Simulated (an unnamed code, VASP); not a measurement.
# Mo39W (Sigma9 (221)[1-10] symmetric tilt boundary in Mo) in two plane-wave programs, part 2 of 2

Aim: how closely do two programs agree when they are given the same cell, functional and k mesh? Of the first pair: The structure shown is the start of the unnamed-code relaxation below; VASP solves that cell, so the two are compared at the walk's first step.

VASP 6.6.1 and the unnamed code.

So far. Step 4 (Side by side): The largest component of a force difference here is 32 meV/Å. Step 5 (unnamed code: relaxation, PBE): This is the run of step 2 again, met here at its other cell.

**6. VASP: single point, PBE, relaxed atoms in a fixed cell, pair 2**

Level of this step: PBE; plane waves and PAW (Mo_sv, W) (VASP).

The same cell, functional, mesh and smearing now go to VASP, with its own data sets.

The input, INCAR:

```
SYSTEM = Mo39W
PREC = Accurate
ENCUT = 520
EDIFF = 1E-06
NELM = 120
ISMEAR = -1
SIGMA = 0.1
LREAL = Auto
ALGO = Normal
GGA = PE
NBANDS = 320
LASPH = .TRUE.
LORBIT = 11
LWAVE = .FALSE.
LCHARG = .FALSE.
ISIF = 2
GGA_COMPAT = .FALSE.
KPAR = 4
```

The input, POSCAR:

```
Mo39W
1.0
    7.0659700000      0.0000000000      0.0000000000
    5.6527800000      4.2395800000      0.0000000000
    0.0000000000      0.0000000000     21.9666700000
Mo W
39 1
Direct
    0.7600200000      0.7803800000      0.0040300000
    0.1657600000      0.1759200000      0.0198300000
    0.5679300000      0.5435100000      0.0512600000
    0.9472800000      0.9422300000      0.0698500000
    0.3299200000      0.3375600000      0.0926500000
    0.7196900000      0.7283300000      0.1211400000
    0.1153500000      0.1083400000      0.1439000000
    0.5010700000      0.4986100000      0.1678500000
    0.8898300000      0.8891500000      0.1911300000
    0.2759300000      0.2796600000      0.2158900000
    0.6685000000      0.6647600000      0.2404600000
    0.0545400000      0.0553300000      0.2652500000
    0.4432600000      0.4458900000      0.2885300000
    0.8290000000      0.8361200000      0.3124900000
    0.2246300000      0.2161500000      0.3352200000
    0.6144900000      0.6069100000      0.3637300000
    0.9971600000      0.0021600000      0.3865400000
    0.3765000000      0.4008800000      0.4051000000
    0.7787700000      0.7685800000      0.4365700000
    0.1846000000      0.1639300000      0.4522600000
    0.2599300000      0.7804500000      0.9525200000
    0.6654700000      0.1757100000      0.9364000000
    0.0678100000      0.5434100000      0.9051700000
    0.4476000000      0.9418000000      0.8865700000
    0.8301000000      0.3371000000      0.8637800000
    0.2204600000      0.7280200000      0.8353100000
    0.0010200000      0.4984100000      0.7883700000
    0.3900900000      0.8893300000      0.7651200000
    0.7762000000      0.2797000000      0.7402600000
    0.1685200000      0.6648300000      0.7159100000
    0.5546600000      0.0553400000      0.6909400000
    0.9432600000      0.4459500000      0.6675700000
    0.3289600000      0.8361700000      0.6437100000
    0.7246900000      0.2162400000      0.6209700000
    0.1143800000      0.6071300000      0.5924400000
    0.4970800000      0.0022400000      0.5696600000
    0.8764600000      0.4010800000      0.5510800000
    0.2787000000      0.7686300000      0.5197200000
    0.6845100000      0.1641100000      0.5039000000
    0.6147700000      0.1088300000      0.8126600000
```

The input, KPOINTS:

```
Automatic mesh
0
Gamma
4 4 1
0 0 0
```

The projector-augmented-wave data sets are Mo_sv and W (PBE family, release 64).

Run with:

```bash
$ mpirun -np 4 vasp_std
```

Output:

```text
[... set-up lines as in an earlier step ...]
 entering main loop
       N       E                     dE             d eps       ncg     rms          rms(c)
DAV:   1     0.751422782649E+04    0.75142E+04   -0.34330E+05  6488   0.182E+03
DAV:   2    -0.570206685183E+02   -0.75712E+04   -0.74094E+04  6656   0.584E+02
DAV:   3    -0.438400355414E+03   -0.38138E+03   -0.36451E+03  8776   0.116E+02
DAV:   4    -0.455906035970E+03   -0.17506E+02   -0.16907E+02  7872   0.178E+01
[...]
DAV:  21    -0.431354067254E+03    0.45848E-05   -0.18686E-05  7152   0.126E-02    0.161E-02
DAV:  22    -0.431354069572E+03   -0.23180E-05   -0.99549E-06  6880   0.842E-03    0.102E-02
DAV:  23    -0.431354069890E+03   -0.31746E-06   -0.75865E-06  6520   0.777E-03
   1 F= -.43135407E+03 E0= -.43089274E+03  d E =-.922668E+00
```

OUTCAR, selected parts (step 6):

```text
  Total      -10.6644109     -5.1081786    -17.4694818      0.7850545      0.0182729      0.0203155
  in kB      -25.9650166    -12.4370622    -42.5335620      1.9113997      0.0444897      0.0494629
  external PRESSURE =     -26.9785469 kB  Pullay stress =       0.0000000 kB

 POSITION                                       TOTAL-FORCE (eV/Angst)
 -----------------------------------------------------------------------------------
      9.78159      3.30848      0.08853         0.002132      0.010012      0.003937
      2.16569      0.74583      0.43560        -0.006442     -0.006511     -0.009078
      7.08532      2.30425      1.12601        -0.001312     -0.006018     -0.011385
     12.01967      3.99466      1.53437         0.008696      0.001247     -0.009230
      4.23936      1.43111      2.03521        -0.000597      0.000477     -0.003585
      9.20240      3.08781      2.66104         0.003946      0.000987      0.003577
      1.42748      0.45932      3.16100        -0.003709     -0.003996     -0.006074
      6.35908      2.11390      3.68711        -0.002369     -0.002840     -0.001185
     11.31368      3.76962      4.19849        -0.002770     -0.002349      0.006081
      3.53057      1.18564      4.74238         0.005585      0.003620     -0.003635
      8.48134      2.81830      5.28211        -0.004380     -0.002385      0.003067
      0.69815      0.23458      5.82666         0.001602      0.002478     -0.007928
      5.65258      1.89039      6.33804         0.001882      0.001195      0.001947
     10.58409      3.54480      6.86436         0.003927      0.003617      0.005061
[...]
-----------------------------------------------------------------------------------
    total drift:                                0.000588      0.001001      0.003447

  FREE ENERGIE OF THE ION-ELECTRON SYSTEM (eV)
  ---------------------------------------------------
  free  energy   TOTEN  =      -431.3540698898 eV

  energy  without entropy=     -430.4314016557  energy(sigma->0) =     -430.89273577

[... 1 part as in an earlier step ...]

[... 1 further part left out ...]
[key lines of the parts left out:]
E-fermi :  11.5514
```

The run ends at a pressure of -2.70 GPa, with forces up to 0.044 eV/Å.

**7. Side by side**

What differs besides the data sets and the points named for the pairs above, as far as they apply: the data sets hold 560 valence electrons in the unnamed code (on its default PAW (the set named soft_2) files) and 552 in VASP. Total energies have different zeros and are not compared.

The largest component of a force difference here is 33 meV/Å.

**8. What came out**

```
r.m.s. force difference (single point, PBE, start cell, pair 1)                    : 7.6 meV/Å
r.m.s. force difference (single point, PBE, relaxed atoms in a fixed cell, pair 2) : 7.7 meV/Å
```

The r.m.s. force difference is 7.7 meV/Å (single point, PBE, relaxed atoms in a fixed cell, pair 2), within the 12 meV/Å picked in this series as the mark of a large difference. The data sets hold unlike numbers of valence electrons (560 in the unnamed code and 552 in VASP), so part of the differences may come from the potentials. VASP runs on this material, other cells and data sets included, that failed, so that no pair exists: single point, PBE (timeout). How closely two codes agree says nothing of how well the functional describes the real material.

[Lines on the potential files, build, host, timing and source positions are cut from VASP's logs without a mark.]

[Logs are printed without paths, hosts, clocks, repeated set-up lines and the standing remarks that a program may print on its own settings, such as how far it seeks lower states.]

[Hosts, paths, dates, database ids (printed as entryN), source tags and the programs' standing remarks are cut or masked in the printed files.]

[VASP runs that did not converge can be left out without a line of their own.]
